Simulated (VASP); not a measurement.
# TlB (F-43m) in VASP: settings compared

One crystal, TlB, is run at these levels: PBE, PBEsol, LDA, r2SCAN, SCAN; tasks: relaxation of cell and atoms, relaxation of the atoms, electrostatic potential.

All numbers are computed with VASP 6.6.1; they aren't measurements. Logs are shortened: lines on timing, memory, paths and dates and some standing lists are left out, and cuts for length are marked.

**1. Starting point**

Symmetry: F-43m, No. 216, cubic system. Conventional cell: a = 5.825 Å, b = 5.825 Å, c = 5.825 Å, α = 90.00°, β = 90.00°, γ = 90.00°. Tl (site symmetry -43m) has 4 B at 2.52 Å as nearest neighbours. Around B (site symmetry -43m) lie 4 Tl at 2.52 Å.

The cell was built by a generator and needn't be a form met in nature.

**2. Relaxation of cell and atoms, PBE**

Contents of INCAR:

```
SYSTEM = TlB
  PREC = Accurate
  ENCUT = 600
  EDIFF = 1E-6
  ISMEAR = 0
  SIGMA = 0.05
  LREAL = .False.
  LASPH = .True.
  NELM = 60
  ALGO = Normal
  ISIF = 3
  LWAVE = .False.
  LCHARG = .False.
  GGA = PE
  IBRION = 2
  NSW = 60
  EDIFFG = -0.01
```

Contents of KPOINTS:

```
regular mesh
0
Gamma
  8 8 8
  0 0 0
```

Contents of POSCAR:

```
TlB
1.0
    0.0000000000      2.9122838200      2.9122838200
    2.9122838200      0.0000000000      2.9122838200
    2.9122838200      2.9122838200      0.0000000000
Tl B
1 1
Direct
    0.7500000000      0.7500000000      0.7500000000
    0.0000000000      0.0000000000      0.0000000000
```

Potentials or basis: VASP PAW PBE potentials, release 64 (Tl_d, B).

Started as:

```bash
$ cat potpaw_PBE.64/Tl_d/POTCAR potpaw_PBE.64/B/POTCAR > POTCAR
$ mpirun -np 1 vasp_std > vasp.out
```

OUTCAR:

```text
SYSTEM = TlB
   PREC = Accurate
   ENCUT = 600
   EDIFF = 1E-6
   ISMEAR = 0
   LREAL = .False.
   LASPH = .True.
   NELM = 60
   ISIF = 3
   GGA = PE
   IBRION = 2
   NSW = 60
   EDIFFG = -0.01

 ion  position               nearest neighbor table
   1  0.750  0.750  0.750-   2 2.52   2 2.52   2 2.52   2 2.52
   2  0.000  0.000  0.000-   1 2.52   1 2.52   1 2.52   1 2.52

  LATTYP: Found a face centered cubic cell.
 ALAT       =     5.8245676400

  Lattice vectors:

 A1 = (   0.0000000000,   2.9122838200,   2.9122838200)
 A2 = (   2.9122838200,   0.0000000000,   2.9122838200)
 A3 = (   2.9122838200,   2.9122838200,   0.0000000000)

Analysis of symmetry for initial positions (statically):
=====================================================================
 Subroutine PRICEL returns:
 Original cell was already a primitive cell.

 Routine SETGRP: Setting up the symmetry group for a
 face centered cubic supercell.

 Subroutine GETGRP returns: Found 24 space group operations
 (whereof 24 operations were pure point group operations)
 out of a pool of 48 trial point group operations.

The static configuration has the point symmetry T_d .

Analysis of symmetry for dynamics (positions and initial velocities):
=====================================================================
 Subroutine PRICEL returns:
 Original cell was already a primitive cell.

 Routine SETGRP: Setting up the symmetry group for a
 face centered cubic supercell.

 Subroutine GETGRP returns: Found 24 space group operations
 (whereof 24 operations were pure point group operations)
 out of a pool of 48 trial point group operations.

The dynamic configuration has the point symmetry T_d .

 Subroutine INISYM returns: Found 24 space group operations
 (whereof 24 operations are pure point group operations),
 and found     1 'primitive' translations

----------------------------------------------------------------------------------------

                                     Primitive cell

  volume of cell :      49.4005

  direct lattice vectors                    reciprocal lattice vectors
     0.000000000  2.912283820  2.912283820    -0.171686563  0.171686563  0.171686563
     2.912283820  0.000000000  2.912283820     0.171686563 -0.171686563  0.171686563
     2.912283820  2.912283820  0.000000000     0.171686563  0.171686563 -0.171686563

  length of vectors
     4.118591276  4.118591276  4.118591276     0.297369850  0.297369850  0.297369850

  position of ions in fractional coordinates (direct lattice)
     0.750000000  0.750000000  0.750000000
     0.000000000  0.000000000  0.000000000

  ion indices of the primitive-cell ions
   primitive index   ion index
                 1           1
                 2           2

----------------------------------------------------------------------------------------

 KPOINTS: regular mesh

Automatic generation of k-mesh.
 Grid dimensions read from file:
 generate k-points for:    8    8    8

 Generating k-lattice:

  Cartesian coordinates                     Fractional coordinates (reciprocal lattice)
    -0.021460820  0.021460820  0.021460820     0.125000000  0.000000000  0.000000000
     0.021460820 -0.021460820  0.021460820     0.000000000  0.125000000  0.000000000
     0.021460820  0.021460820 -0.021460820     0.000000000  0.000000000  0.125000000

  Length of vectors
     0.037171231  0.037171231  0.037171231

  Shift w.r.t. Gamma in fractional coordinates (k-lattice)
     0.000000000  0.000000000  0.000000000

 Subroutine IBZKPT returns following result:
 ===========================================

 Found     29 irreducible k-points:

 Following reciprocal coordinates:
            Coordinates               Weight
  0.000000  0.000000  0.000000      1.000000
  0.125000  0.000000  0.000000      8.000000
  0.250000  0.000000  0.000000      8.000000
  0.375000  0.000000  0.000000      8.000000
  0.500000  0.000000  0.000000      4.000000
  0.125000  0.125000  0.000000      6.000000
[... 16 lines left out ...]
  0.500000  0.250000  0.125000     48.000000
 -0.375000  0.250000  0.125000     24.000000
 [... further k-points ...]
   k-points           NKPTS =     29   k-points in BZ     NKDIM =     29   number of bands    NBANDS=     12
   number of dos      NEDOS =    301   number of ions     NIONS =      2
   total plane-waves  NPLWV =  46656
   dimension x,y,z NGX =    36 NGY =   36 NGZ =   36
   dimension x,y,z NGXF=    72 NGYF=   72 NGZF=   72
   ions per type =               1   1
   NGX,Y,Z   is equivalent  to a cutoff of  14.53, 14.53, 14.53 a.u.
   NGXF,Y,Z  is equivalent  to a cutoff of  29.06, 29.06, 29.06 a.u.
 SYSTEM =  TlB
   PREC   = accura    normal or accurate (medium, high low for compatibility)
   ISTART =      0    job   : 0-new  1-cont  2-samecut
   ICHARG =      2    charge: 1-file 2-atom 10-const
   ISPIN  =      1    spin polarized calculation?
   LNONCOLLINEAR =      F non collinear calculations
   LSORBIT =      F    spin-orbit coupling
   LASPH  =      T    aspherical Exc in radial PAW
   ENCUT  =  600.0 eV  44.10 Ry    6.64 a.u.   8.23  8.23  8.23*2*pi/ulx,y,z
   NELM   =     60;   NELMIN=  2; NELMDL= -5     # of ELM steps
   EDIFF  = 0.1E-05   stopping-criterion for ELM
   LREAL  =      F    real-space projection
   EDIFFG = -.1E-01   stopping-criterion for IOM
   NSW    =     60    number of steps for IOM
   IBRION =      2    ionic relax: 0-MD 1-quasi-New 2-CG
   NFREE  =      1    steps in history (QN), initial steepest desc. (CG)
   ISIF   =      3    stress and relaxation
   ISYM   =      2    0-nonsym 1-usesym 2-fastsym
   POTIM  = 0.5000    time-step for ionic-motion
   TEBEG  =    0.0;   TEEND  =   0.0 temperature during run
   PSTRESS=    0.0 pullay stress
   NELECT =      16.0000    total number of electrons
   NUPDOWN=      -1.0000    fix difference up-down
   EMIN   =  10.00;   EMAX   =-10.00  energy-range for DOS
   EFERMI =   0.00;   METHOD = LEGACY
   ISMEAR =     0;   SIGMA  =   0.05  broadening in eV -4-tet -1-fermi 0-gaus
   EFERMI_NEDOS =   21; number of points for ismear=-14 and -15
   IALGO  =     38    algorithm
   IMIX   =      4    mixing-type and parameters
     AMIX     =   0.40;   BMIX     =  1.00
     AMIX_MAG =   1.60;   BMIX_MAG =  1.00
  volume/ion in A,a.u.               =      24.70       166.69
  Fermi-wavevector in a.u.,A,eV,Ry     =   1.124271  2.124565 17.197573  1.263986
  Thomas-Fermi vector in A             =   2.260942
   LORBIT       =      0    0 simple, 1 ext, 2 COOP (PROOUT), +10 PAW based schemes
   GGA     = PE    functional components
   LHFCALC =     F    Hartree Fock is set to
   AEXX    =    0.0000 exact exchange contribution
   IVDW    =     0    specifies the selected vdW correction
   LEPSILON=     F    determine dielectric tensor
   LRPA    =     F    only Hartree local field effects (RPA)
 conjugate gradient relaxation of ions
 non-spin polarized calculation
 Gauss-broadening in eV      SIGMA  =   0.05
  energy-cutoff  :      600.00
  volume of cell :       49.40
 maximum number of plane-waves:      1676
 NGX is ok and might be reduce to    36
   NGX = 17   NGY = 17   NGZ = 17

--------------------------------------- Ionic step        1  -------------------------------------------

 number of electron      16.0000000 magnetization

 Free energy of the ion-electron system (eV)
  ---------------------------------------------------
  ext. energy  EPLUGINS =         0.00000000
  ---------------------------------------------------
  free energy    TOTEN  =        -5.73877396 eV

  energy without entropy =       -5.73776638  energy(sigma->0) =       -5.73827017

 E-fermi :   3.0634     XC(G=0):  -9.0153

 val. band max:        2.9587544280   @ k =  -0.3750   0.1250   0.0000
 cond. band min:       3.0923977856   @ k =   0.5000   0.1250   0.0000
 fundamental gap:      0.1336433576
 Fermi energy:         3.0633658414

 k-point     1 :       0.0000    0.0000    0.0000
  band No.  band energies     occupation
      1      -7.9553      2.00000
      2      -7.9553      2.00000
      3      -7.9553      2.00000
      4      -7.7265      2.00000
      5      -7.7265      2.00000
      6      -6.2909      2.00000
      7       5.0669      0.00000
      8       5.1111      0.00000
      9       5.1111      0.00000
     10       5.1111      0.00000
     11       9.1751      0.00000
     12       9.1751      0.00000

 k-point     2 :       0.1250    0.0000    0.0000
  band No.  band energies     occupation
      1      -7.9734      2.00000
      2      -7.9407      2.00000
      3      -7.9407      2.00000
      4      -7.7269      2.00000
      5      -7.7269      2.00000
      6      -6.0843      2.00000
      7       3.4718      0.00000
      8       4.9027      0.00000
      9       4.9027      0.00000
     10       5.9567      0.00000
     11       8.8886      0.00000
     12       9.4367      0.00000
[... 451 lines left out ...]
 VOLUME and BASIS-vectors are now :
 -----------------------------------------------------------------------------
  energy-cutoff  :      600.00
  volume of cell :       41.26
      direct lattice vectors                 reciprocal lattice vectors
     0.000000000  2.742569672  2.742569672    -0.182310774  0.182310774  0.182310774
     2.742569672  0.000000000  2.742569672     0.182310774 -0.182310774  0.182310774
     2.742569672  2.742569672  0.000000000     0.182310774  0.182310774 -0.182310774

 POSITION                                       TOTAL-FORCE (eV/Angst)
 -----------------------------------------------------------------------------------
      4.11385      4.11385      4.11385        -0.000000     -0.000000     -0.000000
      0.00000      0.00000      0.00000         0.000000      0.000000      0.000000
 -----------------------------------------------------------------------------------
    total drift:                               -0.000000     -0.000000     -0.000000

  FREE ENERGIE OF THE ION-ELECTRON SYSTEM (eV)
  ---------------------------------------------------
  free  energy   TOTEN  =        -5.9339345253 eV

  energy  without entropy=       -5.9323069232  energy(sigma->0) =       -5.93312072

--------------------------------------- Ionic step        5  -------------------------------------------

 number of electron      16.0000001 magnetization

 Free energy of the ion-electron system (eV)
  ---------------------------------------------------
  ext. energy  EPLUGINS =         0.00000000
  ---------------------------------------------------
  free energy    TOTEN  =        -5.93394071 eV

  energy without entropy =       -5.93234007  energy(sigma->0) =       -5.93314039

 E-fermi :   4.5338     XC(G=0):  -9.8171

 val. band max:        4.4781909381   @ k =  -0.3750   0.1250   0.0000
 cond. band min:       4.5580793973   @ k =   0.5000   0.2500   0.0000
 fundamental gap:      0.0798884592
 Fermi energy:         4.5337928482

 k-point     1 :       0.0000    0.0000    0.0000
  band No.  band energies     occupation
      1      -6.7877      2.00000
      2      -6.7877      2.00000
      3      -6.7877      2.00000
      4      -6.4121      2.00000
      5      -6.4121      2.00000
      6      -5.8725      2.00000
      7       7.0299      0.00000
      8       7.0299      0.00000
      9       7.0299      0.00000
     10       7.9044      0.00000
     11      11.3870      0.00000
     12      11.3870      0.00000

 k-point     2 :       0.1250    0.0000    0.0000
  band No.  band energies     occupation
      1      -6.8284      2.00000
      2      -6.7636      2.00000
      3      -6.7636      2.00000
      4      -6.4134      2.00000
      5      -6.4134      2.00000
      6      -5.6106      2.00000
      7       5.5076      0.00000
      8       6.7628      0.00000
      9       6.7628      0.00000
     10       8.5041      0.00000
     11      11.0690      0.00000
     12      11.7053      0.00000
[... 343 lines left out ...]
 VOLUME and BASIS-vectors are now :
 -----------------------------------------------------------------------------
  energy-cutoff  :      600.00
  volume of cell :       41.32
      direct lattice vectors                 reciprocal lattice vectors
     0.000000000  2.744013792  2.744013792    -0.182214828  0.182214828  0.182214828
     2.744013792  0.000000000  2.744013792     0.182214828 -0.182214828  0.182214828
     2.744013792  2.744013792  0.000000000     0.182214828  0.182214828 -0.182214828

 POSITION                                       TOTAL-FORCE (eV/Angst)
 -----------------------------------------------------------------------------------
      4.11602      4.11602      4.11602         0.000000      0.000000      0.000000
      0.00000      0.00000      0.00000        -0.000000     -0.000000     -0.000000
 -----------------------------------------------------------------------------------
    total drift:                               -0.000000     -0.000000     -0.000000

  FREE ENERGIE OF THE ION-ELECTRON SYSTEM (eV)
  ---------------------------------------------------
  free  energy   TOTEN  =        -5.9339407060 eV

  energy  without entropy=       -5.9323400739  energy(sigma->0) =       -5.93314039

 reached required accuracy - stopping structural energy minimisation
```

Run time: 2.1 min. Hardware: 1 thread of Intel Xeon Platinum 8175M at 2.50GHz (Skylake/Cascade Lake), shared host; peak memory 0.22 GiB.

Results:

```yaml
Free_energy: -5.9339 eV
Relaxed_volume: 20.66 Å³/atom
Relaxed_cell: a = 3.881 Å, b = 3.881 Å, c = 3.881 Å, α = 60.00°, β = 60.00°, γ = 60.00°
Space_group_after_relaxing_to_0.05_Å: F-43m (No. 216)
Energy_gained_by_relaxing: 97.6 meV/atom
Ionic_steps: 5
Pressure_after_relaxing: -0.1 GPa
Band_gap_on_the_k_mesh: none (metal or under the smearing width)
```

Step by step:
```
step  energy change (eV)  largest force (eV/Å)  pressure (GPa)  volume (Å³)
   1              0.0000                0.0000           -6.44        49.40
   2             -0.1880                0.0000           -1.64        42.64
   3             -0.1951                0.0000           -0.16        41.41
   4             -0.1952                0.0000            0.08        41.26
   5             -0.1952                0.0000           -0.07        41.32
```

Final structure:
```
CELL_PARAMETERS angstrom
0.00000 2.74401 2.74401
2.74401 0.00000 2.74401
2.74401 2.74401 0.00000
ATOMIC_POSITIONS crystal
Tl 0.75000 0.75000 0.75000
B 0.00000 0.00000 0.00000
```

Caveat: the volume moved by over 15 % at a fixed basis, so the end points are rough. The run has no spin-orbit coupling, so splittings on Tl are missing.

**3. Relaxation of the atoms, PBEsol**

Contents of INCAR:

```
  PREC = Accurate
  ENCUT = 520
  EDIFF = 1E-6
  ISMEAR = 0
  SIGMA = 0.05
  LREAL = False
  LASPH = True
  NELM = 60
  ALGO = Normal
  ISIF = 2
  LWAVE = False
  LCHARG = False
  GGA = PS
  IBRION = 2
  NSW = 60
  EDIFFG = -0.02
```

Contents of KPOINTS:

```
regular mesh
0
Gamma
  8 8 8
```

POSCAR is that of step 2.

Potentials or basis: VASP PAW PBE potentials, release 64 (Tl_d, B).

Started as:

```bash
$ cat potpaw_PBE.64/Tl_d/POTCAR potpaw_PBE.64/B/POTCAR > POTCAR
$ mpirun -np 1 vasp_std > vasp.out
```

Wall time 25 s (1 thread of Intel Xeon Platinum 8175M at 2.50GHz (Skylake/Cascade Lake), shared host); peak memory 0.18 GiB.

Results (log left out):

* Free energy: -6.3685 eV
* Pressure after relaxing: -8.8 GPa
* Band gap on the k mesh: none (metal or under the smearing width)

Final structure:
```
Tl B
1.0
     0.00000    2.91228    2.91228
     2.91228    0.00000    2.91228
     2.91228    2.91228    0.00000
Tl B
1 1
Cartesian
  4.3684 4.3684 4.3684
  0.0000 0.0000 0.0000
```

Levels at points of the mesh, in eV from the Fermi level:
| k point | band 4 | band 5 | band 6 | band 7 | band 8 | band 9 | band 10 | band 11 | band 12 |
| --- | --- | --- | --- | --- | --- | --- | --- | --- | --- |
| (0.00, 0.00, 0.00) | -10.75 | -10.75 | -9.37 | 2.05 | 2.08 | 2.08 | 2.08 | 6.06 | 6.06 |
| (0.50, 0.00, 0.00) | -10.71 | -10.71 | -6.98 | -4.50 | 0.95 | 0.95 | 2.71 | 6.91 | 6.91 |
| (0.50, 0.50, 0.00) | -10.77 | -10.68 | -5.54 | -5.18 | -0.57 | -0.57 | 3.51 | 3.52 | 8.97 |

Caveat: the relaxation stopped at its first step, so nothing moved; the PAW data sets were made with another functional, which shifts forces and pressure a little.

**4. Electrostatic potential, LDA**

Contents of INCAR:

```
ALGO     = Normal         # electronic algorithm
EDIFF    = 1E-6           # SCF threshold, eV
ENCUT    = 520            # plane-wave cutoff, eV
GGA      = CA             # functional
ISIF     = 2              # what is computed and relaxed
ISMEAR   = 0              # smearing method
LASPH    = True           # aspherical terms in the spheres
LCHARG   = True           # write CHGCAR
LREAL    = False          # projectors in reciprocal space
LVHAR    = True         
LWAVE    = False          # write WAVECAR
NELM     = 60             # most SCF steps
PREC     = Accurate       # precision mode
SIGMA    = 0.05           # smearing width, eV
```

Contents of KPOINTS:

```
k-points
0
Gamma
  8 8 8
```

POSCAR is that of step 3.

Potentials or basis: VASP PAW LDA potentials, release 64 (Tl_d, B).

Started as:

```bash
$ cat potpaw_LDA.64/Tl_d/POTCAR potpaw_LDA.64/B/POTCAR > POTCAR
$ mpirun -np 1 vasp_std > vasp.out
```

Wall time 19 s (1 thread of Intel Xeon Platinum 8175M at 2.50GHz (Skylake/Cascade Lake), shared host); peak memory 0.16 GiB.

The run converged. Its results:

```
Free energy            : -6.9736 eV
Pressure               : -10.2 GPa
Band gap on the k mesh : none (metal or under the smearing width)
```

Levels at points of the mesh, in eV from the Fermi level:
| k point | band 5 | band 6 | band 7 | band 8 | band 9 | band 10 | band 11 | band 12 |
| --- | --- | --- | --- | --- | --- | --- | --- | --- |
| (0.00, 0.00, 0.00) | -10.77 | -9.33 | 2.06 | 2.06 | 2.06 | 2.08 | 6.03 | 6.03 |
| (0.50, 0.00, 0.00) | -10.73 | -6.95 | -4.47 | 0.94 | 0.94 | 2.73 | 6.88 | 6.88 |
| (0.50, 0.50, 0.00) | -10.70 | -5.55 | -5.10 | -0.58 | -0.58 | 3.52 | 3.53 | 8.90 |

The run has no spin-orbit coupling, so splittings on Tl are missing.

[end of part 1 of 2]
